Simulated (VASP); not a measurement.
# NiPNF (P4/nmm) in VASP: single point with r2SCAN+U

Aim: the single point of NiPNF with r2SCAN+U.

Everything below comes from runs of VASP 6.6.1. Logs are shortened: lines on timing, memory, paths and dates and some standing lists are left out, and cuts for length are marked.

## (1) The crystal as given

Symmetry: P4/nmm, No. 129, tetragonal system. Conventional cell: a = 3.508 Å, b = 3.508 Å, c = 7.978 Å, α = 90.00°, β = 90.00°, γ = 90.00°. N (site symmetry 4mm) has 4 F at 2.20 Å as nearest neighbours. Around Ni (site symmetry -4m2) lie 4 P at 2.10 Å. Around P (site symmetry 4mm) lie 4 Ni at 2.10 Å. F (site symmetry -4m2) is surrounded by 4 N at 2.20 Å and 4 F at 2.48 Å.

The cell was built by a generator and needn't be a form met in nature.

## (2) Single point, r2SCAN+U

Contents of POSCAR:

```
NiPNF
1.0
    3.5080350300      0.0000000000      0.0000000000
    0.0000000000      3.5080350300      0.0000000000
    0.0000000000      0.0000000000      7.9775574300
N Ni P F
2 2 2 2
Direct
    0.2500000000      0.2500000000      0.3334300000
    0.7500000000      0.7500000000      0.6665700000
    0.2500000000      0.7500000000      0.0000000000
    0.7500000000      0.2500000000      0.0000000000
    0.7500000000      0.7500000000      0.1444000000
    0.2500000000      0.2500000000      0.8556000000
    0.2500000000      0.7500000000      0.5000000000
    0.7500000000      0.2500000000      0.5000000000
```

Contents of INCAR.step1:

```
PREC = Accurate
ENCUT = 520
ISMEAR = -5
SIGMA = 0.1
LREAL = F
LASPH = T
NELM = 150
LMAXMIX = 4
LDAU = T
LDAUTYPE = 2
LDAUL = -1 2 -1 -1
LDAUU = 0 4.58 0 0
LDAUJ = 0 0 0 0
NBANDS = 37
GGA = PE
ALGO = Normal
EDIFF = 1E-4
LWAVE = T
LCHARG = F
```

Contents of INCAR.step2:

```
PREC = Accurate
ENCUT = 520
EDIFF = 1E-6
ISMEAR = -1
SIGMA = 0.1
LREAL = F
LASPH = T
NELM = 150
ALGO = Normal
ISIF = 2
LWAVE = F
LCHARG = F
LMAXMIX = 4
LDAU = T
LDAUTYPE = 2
LDAUL = -1 2 -1 -1
LDAUU = 0 4.58 0 0
LDAUJ = 0 0 0 0
LDAUPRINT = 1
METAGGA = R2SCAN
LMIXTAU = T
LORBIT = 11
NBANDS = 37
ISTART = 1
```

Contents of KPOINTS:

```
Automatic mesh
0
Gamma
  7 7 3
```

Potentials or basis: VASP PAW PBE potentials, release 64 (N, Ni, P, F).

On the command line:

```sh
$ cat potpaw_PBE.64/N/POTCAR potpaw_PBE.64/Ni/POTCAR potpaw_PBE.64/P/POTCAR potpaw_PBE.64/F/POTCAR > POTCAR
$ cp INCAR.step1 INCAR
$ mpirun -np 1 vasp_std > vasp.out
$ cp INCAR.step2 INCAR
$ mpirun -np 1 vasp_std > vasp.out
```

OUTCAR:

```text
PREC = Accurate
   ENCUT = 520
   EDIFF = 1E-6
   ISMEAR = -1
   LREAL = F
   LASPH = T
   NELM = 150
   ISIF = 2
   METAGGA = R2SCAN
   LORBIT = 11
   ISTART = 1

 ion  position               nearest neighbor table
   1  0.250  0.250  0.333-
   2  0.750  0.750  0.667-
   3  0.250  0.750  0.000-   5 2.10   6 2.10   6 2.10   5 2.10   4 2.48   4 2.48   4 2.48   4 2.48

   4  0.750  0.250  0.000-   5 2.10   6 2.10   5 2.10   6 2.10   3 2.48   3 2.48   3 2.48   3 2.48

   5  0.750  0.750  0.144-   3 2.10   4 2.10   4 2.10   3 2.10
   6  0.250  0.250  0.856-   3 2.10   4 2.10   3 2.10   4 2.10
   7  0.250  0.750  0.500-
   8  0.750  0.250  0.500-

  LATTYP: Found a simple tetragonal cell.
 ALAT       =     3.5080350300
 C/A-ratio  =     2.2740814621

  Lattice vectors:

 A1 = (   3.5080350300,   0.0000000000,   0.0000000000)
 A2 = (   0.0000000000,   3.5080350300,   0.0000000000)
 A3 = (   0.0000000000,   0.0000000000,   7.9775574300)

Analysis of symmetry for initial positions (statically):
=====================================================================
 Subroutine PRICEL returns:
 Original cell was already a primitive cell.

 Routine SETGRP: Setting up the symmetry group for a
 simple tetragonal supercell.

 Subroutine GETGRP returns: Found 16 space group operations
 (whereof  4 operations were pure point group operations)
 out of a pool of 16 trial point group operations.

The static configuration has the point symmetry C_2h.
 The point group associated with its full space group is D_4h.

Analysis of symmetry for dynamics (positions and initial velocities):
=====================================================================
 Subroutine PRICEL returns:
 Original cell was already a primitive cell.

 Routine SETGRP: Setting up the symmetry group for a
 simple tetragonal supercell.

 Subroutine GETGRP returns: Found 16 space group operations
 (whereof  4 operations were pure point group operations)
 out of a pool of 16 trial point group operations.

The dynamic configuration has the point symmetry C_2h.
 The point group associated with its full space group is D_4h.

 Subroutine INISYM returns: Found 16 space group operations
 (whereof  4 operations are pure point group operations),
 and found     1 'primitive' translations

----------------------------------------------------------------------------------------

                                     Primitive cell

  volume of cell :      98.1743

  direct lattice vectors                    reciprocal lattice vectors
     3.508035030  0.000000000  0.000000000     0.285059867  0.000000000  0.000000000
     0.000000000  3.508035030  0.000000000     0.000000000  0.285059867  0.000000000
     0.000000000  0.000000000  7.977557430     0.000000000  0.000000000  0.125351652

  length of vectors
     3.508035030  3.508035030  7.977557430     0.285059867  0.285059867  0.125351652

  position of ions in fractional coordinates (direct lattice)
     0.250000000  0.250000000  0.333430000
     0.750000000  0.750000000  0.666570000
     0.250000000  0.750000000  0.000000000
     0.750000000  0.250000000  0.000000000
     0.750000000  0.750000000  0.144400000
     0.250000000  0.250000000  0.855600000
     0.250000000  0.750000000  0.500000000
     0.750000000  0.250000000  0.500000000

  ion indices of the primitive-cell ions
   primitive index   ion index
                 1           1
                 2           2
                 3           3
                 4           4
                 5           5
                 6           6
                 7           7
                 8           8

----------------------------------------------------------------------------------------

 KPOINTS: Automatic mesh

Automatic generation of k-mesh.
 Grid dimensions read from file:
 generate k-points for:    7    7    3
[... 83 lines left out ...]
   LORBIT       =     11    0 simple, 1 ext, 2 COOP (PROOUT), +10 PAW based schemes
 LDA+U is selected, type is set to LDAUTYPE =  2
   angular momentum for each species LDAUL =    -1    2   -1   -1
   U (eV)           for each species LDAUU =   0.0  4.6  0.0  0.0
   J (eV)           for each species LDAUJ =   0.0  0.0  0.0  0.0
   METAGGA = R2SCAN    functional components
   LHFCALC =     F    Hartree Fock is set to
   AEXX    =    0.0000 exact exchange contribution
   IVDW    =     0    specifies the selected vdW correction
   LEPSILON=     F    determine dielectric tensor
   LRPA    =     F    only Hartree local field effects (RPA)
 non-spin polarized calculation
  energy-cutoff  :      520.00
  volume of cell :       98.17
 maximum number of plane-waves:      2674
 NGX is ok and might be reduce to    28

atom =   3  type =  2  l = 2

 onsite density matrix

spin component  1

  0.8778  0.0000 -0.0000 -0.0000 -0.0000
  0.0000  0.8817 -0.0000  0.0000  0.0000
 -0.0000 -0.0000  0.9206  0.0000  0.0000
 -0.0000  0.0000  0.0000  0.8817  0.0000
 -0.0000  0.0000  0.0000  0.0000  0.8705

spin component  2

  0.8778  0.0000 -0.0000 -0.0000 -0.0000
  0.0000  0.8817 -0.0000  0.0000  0.0000
 -0.0000 -0.0000  0.9206  0.0000  0.0000
 -0.0000  0.0000  0.0000  0.8817  0.0000
 -0.0000  0.0000  0.0000  0.0000  0.8705

 occupancies and eigenvectors

  o =  0.8705  v =  0.0000 -0.0000  0.0000 -0.0000 -1.0000  0.0000  0.0000  0.0000  0.0000  0.0000      0.0000  0.0000  0.0000  0.0000  0.0000  0.0000  0.0000  0.0000  0.0000  0.0000
  o =  0.8705  v =  0.0000  0.0000  0.0000  0.0000  0.0000  0.0000 -0.0000  0.0000 -0.0000 -1.0000      0.0000  0.0000  0.0000  0.0000  0.0000  0.0000  0.0000  0.0000  0.0000  0.0000
  o =  0.8778  v =  1.0000  0.0000  0.0000  0.0000  0.0000  0.0000  0.0000  0.0000  0.0000  0.0000      0.0000  0.0000  0.0000  0.0000  0.0000  0.0000  0.0000  0.0000  0.0000  0.0000
  o =  0.8778  v =  0.0000  0.0000  0.0000  0.0000  0.0000  1.0000  0.0000  0.0000  0.0000  0.0000      0.0000  0.0000  0.0000  0.0000  0.0000  0.0000  0.0000  0.0000  0.0000  0.0000
  o =  0.8817  v =  0.0000 -0.7109  0.0000  0.7033  0.0000  0.0000  0.0000  0.0000  0.0000  0.0000      0.0000  0.0000  0.0000  0.0000  0.0000  0.0000  0.0000  0.0000  0.0000  0.0000
  o =  0.8817  v =  0.0000  0.0000  0.0000  0.0000  0.0000  0.0000 -0.7109  0.0000  0.7033  0.0000      0.0000  0.0000  0.0000  0.0000  0.0000  0.0000  0.0000  0.0000  0.0000  0.0000
  o =  0.8817  v =  0.0000 -0.7033 -0.0000 -0.7109  0.0000  0.0000  0.0000  0.0000  0.0000  0.0000      0.0000  0.0000  0.0000  0.0000  0.0000  0.0000  0.0000  0.0000  0.0000  0.0000
  o =  0.8817  v =  0.0000  0.0000  0.0000  0.0000  0.0000  0.0000 -0.7033 -0.0000 -0.7109  0.0000      0.0000  0.0000  0.0000  0.0000  0.0000  0.0000  0.0000  0.0000  0.0000  0.0000
  o =  0.9206  v =  0.0000  0.0000  0.0000  0.0000  0.0000  0.0000 -0.0000 -1.0000  0.0000 -0.0000      0.0000  0.0000  0.0000  0.0000  0.0000  0.0000  0.0000  0.0000  0.0000  0.0000
  o =  0.9206  v =  0.0000 -0.0000 -1.0000  0.0000 -0.0000  0.0000  0.0000  0.0000  0.0000  0.0000      0.0000  0.0000  0.0000  0.0000  0.0000  0.0000  0.0000  0.0000  0.0000  0.0000

atom =   4  type =  2  l = 2

 onsite density matrix

spin component  1

  0.8778  0.0000  0.0000 -0.0000 -0.0000
  0.0000  0.8817  0.0000 -0.0000  0.0000
  0.0000  0.0000  0.9206  0.0000 -0.0000
 -0.0000 -0.0000  0.0000  0.8817  0.0000
 -0.0000  0.0000 -0.0000  0.0000  0.8705

spin component  2

  0.8778  0.0000  0.0000 -0.0000 -0.0000
  0.0000  0.8817  0.0000 -0.0000  0.0000
  0.0000  0.0000  0.9206  0.0000 -0.0000
 -0.0000 -0.0000  0.0000  0.8817  0.0000
 -0.0000  0.0000 -0.0000  0.0000  0.8705

 occupancies and eigenvectors

  o =  0.8705  v =  0.0000 -0.0000 -0.0000 -0.0000 -1.0000  0.0000  0.0000  0.0000  0.0000  0.0000      0.0000  0.0000  0.0000  0.0000  0.0000  0.0000  0.0000  0.0000  0.0000  0.0000
  o =  0.8705  v =  0.0000  0.0000  0.0000  0.0000  0.0000  0.0000 -0.0000 -0.0000 -0.0000 -1.0000      0.0000  0.0000  0.0000  0.0000  0.0000  0.0000  0.0000  0.0000  0.0000  0.0000
  o =  0.8778  v =  1.0000  0.0000  0.0000  0.0000  0.0000  0.0000  0.0000  0.0000  0.0000  0.0000      0.0000  0.0000  0.0000  0.0000  0.0000  0.0000  0.0000  0.0000  0.0000  0.0000
  o =  0.8778  v =  0.0000  0.0000  0.0000  0.0000  0.0000  1.0000  0.0000  0.0000  0.0000  0.0000      0.0000  0.0000  0.0000  0.0000  0.0000  0.0000  0.0000  0.0000  0.0000  0.0000
  o =  0.8817  v =  0.0000 -0.8597 -0.0000  0.5109 -0.0000  0.0000  0.0000  0.0000  0.0000  0.0000      0.0000  0.0000  0.0000  0.0000  0.0000  0.0000  0.0000  0.0000  0.0000  0.0000
  o =  0.8817  v =  0.0000  0.0000  0.0000  0.0000  0.0000  0.0000 -0.8597 -0.0000  0.5109 -0.0000      0.0000  0.0000  0.0000  0.0000  0.0000  0.0000  0.0000  0.0000  0.0000  0.0000
  o =  0.8817  v =  0.0000  0.5109  0.0000  0.8597 -0.0000  0.0000  0.0000  0.0000  0.0000  0.0000      0.0000  0.0000  0.0000  0.0000  0.0000  0.0000  0.0000  0.0000  0.0000  0.0000
  o =  0.8817  v =  0.0000  0.0000  0.0000  0.0000  0.0000  0.0000  0.5109  0.0000  0.8597 -0.0000      0.0000  0.0000  0.0000  0.0000  0.0000  0.0000  0.0000  0.0000  0.0000  0.0000
  o =  0.9206  v =  0.0000  0.0000  0.0000  0.0000  0.0000  0.0000 -0.0000  1.0000 -0.0000 -0.0000      0.0000  0.0000  0.0000  0.0000  0.0000  0.0000  0.0000  0.0000  0.0000  0.0000
  o =  0.9206  v =  0.0000 -0.0000  1.0000 -0.0000 -0.0000  0.0000  0.0000  0.0000  0.0000  0.0000      0.0000  0.0000  0.0000  0.0000  0.0000  0.0000  0.0000  0.0000  0.0000  0.0000

 number of electron      53.9999964 magnetization

 Free energy of the ion-electron system (eV)
  ---------------------------------------------------
  ext. energy  EPLUGINS =         0.00000000
  ---------------------------------------------------
  free energy    TOTEN  =       -50.07784545 eV

  energy without entropy =      -49.82019738  energy(sigma->0) =      -49.94902141

 E-fermi :   4.0354     XC(G=0): -11.5242

 val. band max:        4.0303442004   @ k =   0.0000   0.0000   0.0000
 cond. band min:       4.0398278160   @ k =   0.0000   0.0000   0.3333
 fundamental gap:      0.0094836155
 Fermi energy:         4.0353831731

 k-point     1 :       0.0000    0.0000    0.0000
  band No.  band energies     occupation
      1     -19.5603      2.00000
      2     -18.3478      2.00000
      3     -10.2825      2.00000
      4     -10.1466      2.00000
      5      -8.5271      2.00000
      6      -7.1580      2.00000
[... 789 lines left out ...]
     36      12.3969      0.00000
     37      13.4046      0.00000

------------------------ aborting loop because EDIFF is reached ----------------------------------------

  FORCE on cell =-STRESS in cart. coord.  units (eV):
  Direction    XX          YY          ZZ          XY          YZ          ZX
  --------------------------------------------------------------------------------------
  -------------------------------------------------------------------------------------
  Total        1.2458317      1.2458317     -3.3566516      0.0000000      0.0000000     -0.0000000
  in kB       20.3316290     20.3316290    -54.7796262      0.0000000      0.0000000     -0.0000000
  external PRESSURE =      -4.7054561 kB  Pullay stress =       0.0000000 kB

 VOLUME and BASIS-vectors are now :
 -----------------------------------------------------------------------------
  energy-cutoff  :      520.00
  volume of cell :       98.17
      direct lattice vectors                 reciprocal lattice vectors
     3.508035030  0.000000000  0.000000000     0.285059867  0.000000000  0.000000000
     0.000000000  3.508035030  0.000000000     0.000000000  0.285059867  0.000000000
     0.000000000  0.000000000  7.977557430     0.000000000  0.000000000  0.125351652

 POSITION                                       TOTAL-FORCE (eV/Angst)
 -----------------------------------------------------------------------------------
      0.87701      0.87701      2.65996         0.000000     -0.000000      0.030833
      2.63103      2.63103      5.31760        -0.000000     -0.000000     -0.030833
      0.87701      2.63103      0.00000        -0.000000      0.000000      0.000000
      2.63103      0.87701      0.00000         0.000000     -0.000000      0.000000
      2.63103      2.63103      1.15196        -0.000000     -0.000000      2.706405
      0.87701      0.87701      6.82560        -0.000000      0.000000     -2.706405
      0.87701      2.63103      3.98878         0.000000     -0.000000      0.000000
      2.63103      0.87701      3.98878        -0.000000      0.000000      0.000000
 -----------------------------------------------------------------------------------
    total drift:                                0.000000      0.000000     -0.000000

  FREE ENERGIE OF THE ION-ELECTRON SYSTEM (eV)
  ---------------------------------------------------
  free  energy   TOTEN  =       -50.0778454527 eV

  energy  without entropy=      -49.8201973770  energy(sigma->0) =      -49.94902141

 total charge

# of ion       s       p       d       tot
------------------------------------------
    1        1.416   1.771   0.000   3.187
    2        1.416   1.771   0.000   3.187
    3        0.587   0.717   8.821  10.125
    4        0.587   0.717   8.821  10.125
    5        1.090   1.355   0.000   2.445
    6        1.090   1.355   0.000   2.445
    7        1.772   4.139   0.000   5.911
    8        1.772   4.139   0.000   5.911
--------------------------------------------------
tot          9.729  15.964  17.642  43.335
```

Wall time 3.4 min (1 thread of Intel Xeon Platinum 8488C (Sapphire Rapids), shared host); peak memory 0.25 GiB.

Results:

| Quantity | Value |
| --- | --- |
| Free energy | -50.0778 eV |
| Pressure | -0.5 GPa |
| Largest force | 2.706 eV/Å |
| Band gap on the k mesh | none (metal or under the smearing width) |
| Valence electrons inside the program's atomic spheres | N 3.19; Ni 10.12; P 2.44; F 5.91 |

Forces in eV/Å, atoms in the order of the input:
```
N    0.000  0.000  0.031
N    0.000  0.000 -0.031
Ni   0.000  0.000  0.000
Ni   0.000  0.000  0.000
P    0.000  0.000  2.706
P    0.000  0.000 -2.706
F    0.000  0.000  0.000
F    0.000  0.000  0.000
```

Eigenvalues of the final occupation matrices:
```csv
site,spin,trace,eigenvalues
site 3 d,1,4.43,0.87 0.88 0.88 0.88 0.92
site 3 d,2,4.43,0.87 0.88 0.88 0.88 0.92
site 4 d,1,4.43,0.87 0.88 0.88 0.88 0.92
site 4 d,2,4.43,0.87 0.88 0.88 0.88 0.92
```

Caveat: the PAW data sets were made with another functional, which shifts forces and pressure a little; the run has no spin polarisation; U without spin polarisation on a metal has little footing. Spin polarisation is off, so any magnetic state and its effect on volume and gap are missing.
